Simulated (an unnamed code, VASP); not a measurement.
# Cross-check of AlP between VASP and the unnamed code, part 2 of 2

Aim: how closely do two programs agree when they are given the same cell, functional and k mesh? The cell is generated by rule, not measured, and may not be a known phase. The cell is taken from a series of runs on this material, whose earlier steps may have relaxed, scaled, displaced or heated it; both programs get it as it stands.

VASP 6.6.1 and the unnamed code.

So far: The starting structure; the unnamed code: relaxation of cell and atoms, LDA.

### 3. VASP: relaxation of cell and atoms, LDA

Level of this step: LDA; plane waves and PAW (Al, P); invented cell (VASP).

The same cell, functional (in two slightly different forms) and mesh now go to VASP, with its own data sets.

Lines of VASP's logs that name or quote its potential files are left out.

Input file INCAR:

```
SYSTEM = AlP
PREC = Accurate
ENCUT = 500
EDIFF = 1E-07
NELM = 120
ISMEAR = 0
SIGMA = 0.01
LREAL = .FALSE.
ALGO = Normal
GGA = CA
NBANDS = 24
LORBIT = 11
LWAVE = .FALSE.
LCHARG = .FALSE.
ISIF = 3
IBRION = 2
NSW = 80
EDIFFG = -0.005
LASPH = .TRUE.
GGA_COMPAT = .FALSE.
NELMIN = 4
EFERMI = MIDGAP
KPAR = 2
```

Input file POSCAR:

```
AlP
1.0
    5.4337520000      0.0000000000      0.0000000000
    0.0000000000      5.4337520000      0.0000000000
    0.0000000000      0.0000000000      5.4337520000
Al P
4 4
Direct
    0.0000000000      0.0000000000      0.0000000000
    0.5000000000      0.5000000000      0.0000000000
    0.5000000000      0.0000000000      0.5000000000
    0.0000000000      0.5000000000      0.5000000000
    0.2500000000      0.2500000000      0.2500000000
    0.7500000000      0.7500000000      0.2500000000
    0.7500000000      0.2500000000      0.7500000000
    0.2500000000      0.7500000000      0.7500000000
```

Input file KPOINTS:

```
Automatic mesh
0
Gamma
6 6 6
0 0 0
```

PAW data sets: Al and P (LDA family, release 64).

The run is started by

```bash
$ mpirun -np 2 vasp_std
```

Numbers of over 12 decimals in the logs are rounded to 6 here.

Log:

```text
[banner, memory and clock lines left out]
running    2 mpi-ranks, on    1 nodes
 distrk:  each k-point on    1 cores,    2 groups
 distr:  one band on    1 cores,    1 groups

 POSCAR found type information on POSCAR AlP
 POSCAR found :  2 types and       8 ions
 LDA part: xc-table for (Slater(with rela. corr.)+CA(PZ))
 , standard interpolation
 POSCAR, INCAR and KPOINTS ok, starting setup
 FFT: planning ... GRIDC
 FFT: planning ... GRID_SOFT
 FFT: planning ... GRID
 WAVECAR not read
 entering main loop
       N       E                     dE             d eps       ncg     rms          rms(c)
DAV:   1     0.845268495089E+02    0.84527E+02   -0.11638E+04   960   0.105E+03
DAV:   2    -0.400747803942E+02   -0.12460E+03   -0.11583E+03  1328   0.161E+02
DAV:   3    -0.472825245764E+02   -0.72077E+01   -0.71622E+01  1224   0.393E+01
DAV:   4    -0.473989591733E+02   -0.11643E+00   -0.11632E+00  1256   0.622E+00
DAV:   5    -0.474017011450E+02   -0.27420E-02   -0.27415E-02  1224   0.916E-01    0.942E+00
DAV:   6    -0.459364918246E+02    0.14652E+01   -0.24848E+00  1120   0.561E+00    0.597E+00
DAV:   7    -0.456725826764E+02    0.26391E+00   -0.88715E-01  1176   0.340E+00    0.261E+00
DAV:   8    -0.456541020532E+02    0.18481E-01   -0.79607E-02  1160   0.120E+00    0.319E-01
DAV:   9    -0.456534559209E+02    0.64613E-03   -0.48217E-03  1168   0.322E-01    0.860E-02
DAV:  10    -0.456535013375E+02   -0.45417E-04   -0.20842E-04  1240   0.693E-02    0.180E-02
DAV:  11    -0.456535017021E+02   -0.36455E-06   -0.18669E-05  1176   0.199E-02    0.278E-02
DAV:  12    -0.456535002601E+02    0.14420E-05   -0.63169E-06  1184   0.971E-03    0.103E-02
DAV:  13    -0.456535002150E+02    0.45042E-07   -0.20991E-07  1024   0.212E-03
   1 F= -.45653500E+02 E0= -.45653500E+02  d E =-.456535E+02
 curvature:   0.00 expect dE= 0.000E+00 dE for cont linesearch  0.000E+00
 trial: gam= 0.00000 g(F)=  0.480E-59 g(S)=  0.491E-04 ort = 0.000E+00 (trialstep = 0.100E+01)
 search vector abs. value=  0.491E-04
 bond charge predicted
       N       E                     dE             d eps       ncg     rms          rms(c)
DAV:   1    -0.456535550361E+02   -0.54776E-04   -0.93781E-04  1144   0.135E-01    0.348E-02
DAV:   2    -0.456535202630E+02    0.34773E-04   -0.71301E-05  1080   0.359E-02    0.194E-02
DAV:   3    -0.456535126138E+02    0.76493E-05   -0.29628E-05  1120   0.200E-02    0.537E-03
DAV:   4    -0.456535121898E+02    0.42398E-06   -0.12667E-06  1120   0.515E-03    0.451E-03
DAV:   5    -0.456535119380E+02    0.25179E-06   -0.18494E-07   800   0.192E-03    0.172E-03
DAV:   6    -0.456535119184E+02    0.19644E-07   -0.65086E-08   632   0.115E-03
   2 F= -.45653512E+02 E0= -.45653512E+02  d E =-.117033E-04
 trial-energy change:   -0.000012  1 .order   -0.000010   -0.000049    0.000029
 step:   0.6574(harm=  0.6269)  dis= 0.00000  next Energy=   -45.653517 (dE=-0.166E-04)
 reached required accuracy - stopping structural energy minimisation
```

Parts of OUTCAR (step 3):

```text
ion  position               nearest neighbor table
   1  0.000  0.000  0.000-   5 2.35   6 2.35   7 2.35   8 2.35
   2  0.500  0.500  0.000-   5 2.35   6 2.35   7 2.35   8 2.35
   3  0.500  0.000  0.500-   5 2.35   6 2.35   7 2.35   8 2.35
   4  0.000  0.500  0.500-   5 2.35   6 2.35   7 2.35   8 2.35
   5  0.250  0.250  0.250-   1 2.35   2 2.35   3 2.35   4 2.35
   6  0.750  0.750  0.250-   1 2.35   2 2.35   3 2.35   4 2.35
   7  0.750  0.250  0.750-   1 2.35   2 2.35   3 2.35   4 2.35
   8  0.250  0.750  0.750-   1 2.35   2 2.35   3 2.35   4 2.35

  LATTYP: Found a simple cubic cell.
 ALAT       =     5.4337520000

 Subroutine GETGRP returns: Found 24 space group operations
 (whereof 24 operations were pure point group operations)

The static configuration has the point symmetry T_d .

 Found     20 irreducible k-points:

   k-points           NKPTS =     20   k-points in BZ     NKDIM =     20   number of bands    NBANDS=     24

   dimension x,y,z NGX =    40 NGY =   40 NGZ =   40
   dimension x,y,z NGXF=    80 NGYF=   80 NGZF=   80

   ENCUT  =  500.0 eV  36.75 Ry    6.06 a.u.   9.91  9.91  9.91*2*pi/ulx,y,z

   NELECT =      32.0000    total number of electrons

 k-points in reciprocal lattice and weights: Automatic mesh
   0.00000000  0.00000000  0.00000000       0.005
   0.16666667  0.00000000  0.00000000       0.028
   0.33333333  0.00000000  0.00000000       0.028
   0.50000000  0.00000000  0.00000000       0.014
   0.16666667  0.16666667  0.00000000       0.056
   0.33333333  0.16666667  0.00000000       0.111
   0.50000000  0.16666667  0.00000000       0.056
   0.33333333  0.33333333  0.00000000       0.056
   0.50000000  0.33333333  0.00000000       0.056
[...]
0.50000000  0.50000000  0.33333333       0.028
   0.50000000  0.50000000  0.50000000       0.005

 average (electrostatic) potential at core
       1 -73.1305       2 -73.1305       3 -73.1305       4 -73.1305       5 -83.6311
       6 -83.6311       7 -83.6311       8 -83.6311

 E-fermi :   5.2827

 k-point     1 :       0.0000    0.0000    0.0000
  band No.  band energies     occupation
    ...
     12       2.4272      2.00000
     13       2.4272      2.00000
     14       4.5745      2.00000
     15       4.5745      2.00000
     16       4.5745      2.00000
     17       5.9909      0.00000
     18       5.9909      0.00000
     19       5.9909      0.00000
     20       6.9018      0.00000
     21       6.9018      0.00000
    ...

 k-point     2 :       0.1667    0.0000    0.0000
  band No.  band energies     occupation
    ...
     12       2.5239      2.00000
     13       2.5239      2.00000
     14       3.9859      2.00000
     15       4.3353      2.00000
     16       4.3353      2.00000
     17       6.1692      0.00000
     18       6.5284      0.00000
     19       6.5284      0.00000
     20       7.0770      0.00000
     21       7.4523      0.00000
    ...

 k-point     3 :       0.3333    0.0000    0.0000
  band No.  band energies     occupation
    ...
     12       2.8076      2.00000
     13       2.8076      2.00000
     14       2.8524      2.00000
     15       3.8082      2.00000
     16       3.8082      2.00000
     17       6.6507      0.00000
     18       7.6315      0.00000
     19       7.7752      0.00000
     20       7.7752      0.00000
     21       8.0618      0.00000
    ...

  Total       -0.0310002     -0.0310002     -0.0310002      0.0000000      0.0000000      0.0000000
  in kB       -0.3092903     -0.3092903     -0.3092903      0.0000000      0.0000000      0.0000000
  external PRESSURE =      -0.3092903 kB  Pullay stress =       0.0000000 kB

  energy-cutoff  :      500.00
  volume of cell :      160.59
      direct lattice vectors                 reciprocal lattice vectors
     5.435458834 -0.000000000  0.000000000     0.183977109  0.000000000 -0.000000000
    -0.000000000  5.435458834 -0.000000000     0.000000000  0.183977109  0.000000000
     0.000000000 -0.000000000  5.435458834    -0.000000000  0.000000000  0.183977109

 POSITION                                       TOTAL-FORCE (eV/Angst)
 -----------------------------------------------------------------------------------
     -0.00000      5.43546     -0.00000         0.000000      0.000000      0.000000
      2.71773      2.71773      0.00000         0.000000     -0.000000      0.000000
      2.71773      5.43546      2.71773        -0.000000      0.000000      0.000000
      0.00000      2.71773      2.71773         0.000000     -0.000000      0.000000
      1.35886      1.35886      1.35886        -0.000000      0.000000     -0.000000
      4.07659      4.07659      1.35886         0.000000     -0.000000      0.000000
      4.07659      1.35886      4.07659        -0.000000     -0.000000     -0.000000
      1.35886      4.07659      4.07659        -0.000000      0.000000     -0.000000
 -----------------------------------------------------------------------------------
    total drift:                                0.000000     -0.000000      0.000000

  FREE ENERGIE OF THE ION-ELECTRON SYSTEM (eV)
  ---------------------------------------------------
  free  energy   TOTEN  =       -45.6535119184 eV

  energy  without entropy=      -45.6535119184  energy(sigma->0) =      -45.65351192

 reached required accuracy - stopping structural energy minimisation

 total charge
# of ion       s       p       d       tot
------------------------------------------
    1        0.404   0.399   0.000   0.803
    2        0.404   0.399   0.000   0.803
    3        0.404   0.399   0.000   0.803
    4        0.404   0.399   0.000   0.803
    5        1.015   1.602   0.000   2.617
    6        1.015   1.602   0.000   2.617
    7        1.015   1.602   0.000   2.617
    8        1.015   1.602   0.000   2.617
--------------------------------------------------
tot          5.676   8.004   0.000  13.680

[... 3 further parts left out ...]
```

CONTCAR:

```
AlP
   1.00000000000000
     5.4354588344226107   -0.0000000000000000    0.0000000000000000
    -0.0000000000000000    5.4354588344226107   -0.0000000000000000
     0.0000000000000000   -0.0000000000000000    5.4354588344226107
  Al              P
     4     4
Direct
     0.0000000000000000    1.0000000000000000    0.0000000000000000
     0.5000000000000000    0.5000000000000000    0.0000000000000000
     0.5000000000000000    1.0000000000000000    0.5000000000000000
     0.0000000000000000    0.5000000000000000    0.5000000000000000
     0.2500000000000000    0.2500000000000000    0.2500000000000000
     0.7500000000000000    0.7500000000000000    0.2500000000000000
     0.7500000000000000    0.2500000000000000    0.7500000000000000
     0.2500000000000000    0.7500000000000000    0.7500000000000000
```

The run keeps the 24 symmetry operations of its start, so it cannot find a distortion of lower symmetry.

### 4. Comparison

Known differences besides the potentials themselves: the two LDA forms differ slightly; fixed occupations in the unnamed code, narrow Gaussian smearing in VASP; the cutoff is 420 eV in the unnamed code and 500 eV in VASP; VASP's log shows a relativistic correction to its local exchange, the unnamed code's none; the unnamed code adds a Pulay correction to the stress that steers its cell, VASP none. Total energies have different zeros and are not compared.

Both answers:

| quantity | unnamed code | VASP | difference |
| --- | --- | --- | --- |
| volume (Å³) | 160.44 | 160.59 | -0.09 % |
| edge a after relaxation, in the typed setting (Å) | 5.434 | 5.436 | -0.03 % |

### 5. The unnamed code: zone-centre phonons, LDA

Second derivatives magnify differences that forces hide, and they need a tight electronic threshold.

The cell is taken from a series of runs on this material, whose earlier steps may have relaxed, scaled, displaced or heated it; both programs get it as it stands.

Input file input.yaml:

```yaml
crystal:
  lattice:
    - [5.4337515363, 0.0, 0.0]
    - [0.0, 5.4337515363, 0.0]
    - [0.0, 0.0, 5.4337515363]
  atoms:
    - { symbol: Al, position: [0.0, 0.0, 0.0] }
    - { symbol: Al, position: [0.5, 0.5, 0.0] }
    - { symbol: Al, position: [0.5, 0.0, 0.5] }
    - { symbol: Al, position: [0.0, 0.5, 0.5] }
    - { symbol: P, position: [0.25, 0.25, 0.25] }
    - { symbol: P, position: [0.75, 0.75, 0.25] }
    - { symbol: P, position: [0.75, 0.25, 0.75] }
    - { symbol: P, position: [0.25, 0.75, 0.75] }
kpoints:
  mp_grid: { grid: [6, 6, 6] }
hamiltonian:
  xc: lda
  pseudopotentials: { kind: paw, paw: { folder: soft_1 }, xc_functional: pbe }
scf:
  occupations: { method: fixed }
output:
  eigenvalues: true
phonons:
  method: dfpt
  dielectric: true
  rigid_motions: translations
```

The run is started by

```bash
$ dft run input.yaml --threads 4 --pin off --max-ram 16384MiB --backend cpu --events-out ev --progress --plain --runs-dir out
```

Log:

```text
[...]
Crystal: 8 atoms, lattice volume = 160.435 Å³
Basis set: ecut = 420 eV, 3119 PW (Γ), exchange–correlation on 80×80×80 points (8 copies of the dense FFT grid, shifted against one another)
Bands: 24, of which v1, the nominal top of the filled ones, is band 16 counted from 1 (15 counted from 0)
Symmetry: 96 space group operations
k-points: 68 of 216 (irreducible under 2 space group operations, time reversal used)
[...]
optical modes at Γ + LO–TO along q̂ = [1.0000, 0.0000, 0.0000]:
      ω (cm⁻¹)  modes    IR ((D/Å)²/amu)
[...]
optical modes at Γ + LO–TO along q̂ = [0.0000, 1.0000, 0.0000]:
      ω (cm⁻¹)  modes    IR ((D/Å)²/amu)
[...]
optical modes at Γ + LO–TO along q̂ = [0.0000, 0.0000, 1.0000]:
      ω (cm⁻¹)  modes    IR ((D/Å)²/amu)
[...]
412.32      3             0.0000
        413.69      6             0.0000
        440.17      2            62.9745
        493.94      1            31.4872
[key lines of the parts left out:]
SCF converged after 8 iterations
Free energy (F): -4960.165004 eV
Fermi energy:    4.992682 eV
```

The job ended after 47 s (4 threads of Arm Neoverse V1, shared host; peak memory 1.3 GiB).

### 6. VASP: zone-centre phonons, LDA

The same cell, functional (in two slightly different forms) and mesh now go to VASP, with its own data sets.

Input file INCAR:

```
SYSTEM = AlP
PREC = Accurate
ENCUT = 500
EDIFF = 1E-08
NELM = 120
ISMEAR = 0
SIGMA = 0.01
LREAL = .FALSE.
ALGO = Normal
GGA = CA
NBANDS = 24
LORBIT = 11
LWAVE = .FALSE.
LCHARG = .FALSE.
ISIF = 2
IBRION = 8
LEPSILON = .TRUE.
LASPH = .TRUE.
GGA_COMPAT = .FALSE.
EFERMI = MIDGAP
KPAR = 2
```

POSCAR, as its differences from that of step 3:

```diff
@@ -2,5 +2,5 @@
 1.0
-    5.4337520000      0.0000000000      0.0000000000
-    0.0000000000      5.4337520000      0.0000000000
-    0.0000000000      0.0000000000      5.4337520000
+    5.4337515363      0.0000000000      0.0000000000
+    0.0000000000      5.4337515363      0.0000000000
+    0.0000000000      0.0000000000      5.4337515363
 Al P
```

KPOINTS is that of step 3.

The run is started by

```bash
$ mpirun -np 2 vasp_std
```

Log:

```text
[... set-up lines as in an earlier step ...]
 entering main loop
       N       E                     dE             d eps       ncg     rms          rms(c)
DAV:   1     0.845268650906E+02    0.84527E+02   -0.11638E+04   960   0.105E+03
DAV:   2    -0.400747809082E+02   -0.12460E+03   -0.11583E+03  1328   0.161E+02
DAV:   3    -0.472825250745E+02   -0.72077E+01   -0.71622E+01  1224   0.393E+01
DAV:   4    -0.473989596491E+02   -0.11643E+00   -0.11632E+00  1256   0.622E+00
[...]
DAV:  13    -0.456535002026E+02    0.43535E-07   -0.22540E-07  1248   0.212E-03    0.312E-03
DAV:  14    -0.456535001844E+02    0.18153E-07   -0.41937E-08  1168   0.815E-04    0.158E-03
DAV:  15    -0.456535001810E+02    0.34240E-08   -0.16070E-08   768   0.495E-04
   1 F= -.45653500E+02 E0= -.45653500E+02  d E =0.000000E+00
 Linear response reoptimize wavefunctions to high precision
DAV:   1    -0.456535001811E+02   -0.10414E-09   -0.15023E-09   752   0.208E-04
DAV:   2    -0.456535001812E+02   -0.10618E-09   -0.28015E-10   720   0.835E-05
[...]
RMM:  12    -0.786837496179E-02    0.15858E-08    0.85089E-08  4864   0.140E-05    0.207E-06
 first order change of Fermi-energy   0.42504E+00
 force on displaced ion       1 direction 1 : -11.372   0.000  -0.000
 Born effective charge ion    1 direction 1 :   2.212   0.000   0.000
 Linear response progress:
  Degree of freedom:   2/  2
       N       E                     dE             d eps       ncg     rms          rms(c)
RMM:   1    -0.599005215601E-01   -0.59901E-01    0.30270E-02  5964   0.125E+00
RMM:   2    -0.555484443195E-01    0.43521E-02   -0.27259E-03  4014   0.256E-01    0.112E-01
RMM:   3    -0.556515735044E-01   -0.10313E-03   -0.73833E-04  4288   0.821E-02    0.558E-02
RMM:   4    -0.558962236173E-01   -0.24465E-03   -0.28227E-04  4349   0.468E-02    0.183E-02
[...]
RMM:  12    -0.559082127120E-01   -0.48443E-07   -0.27397E-08  4878   0.443E-05    0.356E-06
RMM:  13    -0.559081981879E-01    0.14524E-07    0.51176E-08  4935   0.340E-05    0.159E-06
RMM:  14    -0.559082069756E-01   -0.87876E-08    0.20414E-08  4778   0.315E-05    0.366E-07
 first order change of Fermi-energy  -0.43926E-01
 force on displaced ion       5 direction 1 : -11.823   0.000   0.000
 Born effective charge ion    5 direction 1 :  -2.214   0.000   0.000
 Born effective charges drift removed
 Linear response finished
```

OUTCAR, selected parts (step 6):

```text
  Total        0.0546115      0.0546115      0.0546115     -0.0000000     -0.0000000      0.0000000
  in kB        0.5453750      0.5453750      0.5453750     -0.0000000     -0.0000000      0.0000000
  external PRESSURE =       0.5453750 kB  Pullay stress =       0.0000000 kB

 POSITION                                       TOTAL-FORCE (eV/Angst)
 -----------------------------------------------------------------------------------
      0.00000      0.00000      0.00000         0.000000      0.000000      0.000000
[...]
MACROSCOPIC STATIC DIELECTRIC TENSOR IONIC CONTRIBUTION
 ------------------------------------------------------
           2.140264    -0.000000    -0.000000
          -0.000000     2.140264     0.000000
           0.000000     0.000000     2.140264
 ------------------------------------------------------

[... 1 part as in an earlier step ...]

[... 1 further part left out ...]
```

The dielectric response converges more slowly with the mesh than energies do, so tensor and charges may still move on a finer one.

### 7. Comparison

What differs besides the data sets and the points named for the pairs above, as far as they apply: VASP's response is taken on the typed mesh, the unnamed code refines its own for the field response alone. Total energies have different zeros and are not compared.

Compared:

| quantity | unnamed code | VASP | difference |
| --- | --- | --- | --- |
| ε∞ xx | 8.33 | 8.36 | -0.27 % |
| ε∞ yy | 8.33 | 8.36 | -0.27 % |
| ε∞ zz | 8.33 | 8.36 | -0.27 % |
| Born charge of Al1 (mean of the diagonal) (e) | 2.22 | 2.21 | 0.00 |
| Born charge of P5 (mean of the diagonal) (e) | -2.22 | -2.21 | 0.00 |
| optical mode 1 to 6 (cm⁻¹) | 137.8 | 137.7 | +0.03 % |
| optical mode 7 to 9 (cm⁻¹) | 353.5 | 354.5 | -0.27 % |
| optical mode 10 to 12 (cm⁻¹) | 412.3 | 413.1 | -0.18 % |
| optical mode 13 to 18 (cm⁻¹) | 413.7 | 415.1 | -0.34 % |
| optical mode 19 to 21 (cm⁻¹) | 440.2 | 441.4 | -0.29 % |

Modes are paired by rising frequency, not by their patterns, so a pair may set unlike modes beside each other; they are those without the splitting of longitudinal modes.

### 8. Results

```yaml
difference_in_volume_relaxation_of_cell_and_atoms_lda: -0.094 %
r_m_s_difference_of_the_optical_zone_centre_modes_each_program_s_sorted_by_frequency_zone_centre_phonons_lda: 1.0 cm⁻¹
```

What this shows: The difference in volume is -0.094 % (relaxation of cell and atoms, LDA), within the 1.2 % picked in this series as the mark of a large difference, as far as the stopping tolerances let one tell. 1 further pair of this series is not shown here. How closely two codes agree says nothing of how well the functional describes the real material.

[Lines on the potential files, build, host, timing and source positions are cut from VASP's logs without a mark.]

[Logs are printed without paths, hosts, clocks, repeated set-up lines and the standing remarks that a program may print on its own settings, such as how far it seeks lower states.]

[Hosts, paths, dates, database ids (printed as entryN), source tags and the programs' standing remarks are cut or masked in the printed files.]

[VASP runs that did not converge can be left out without a line of their own.]
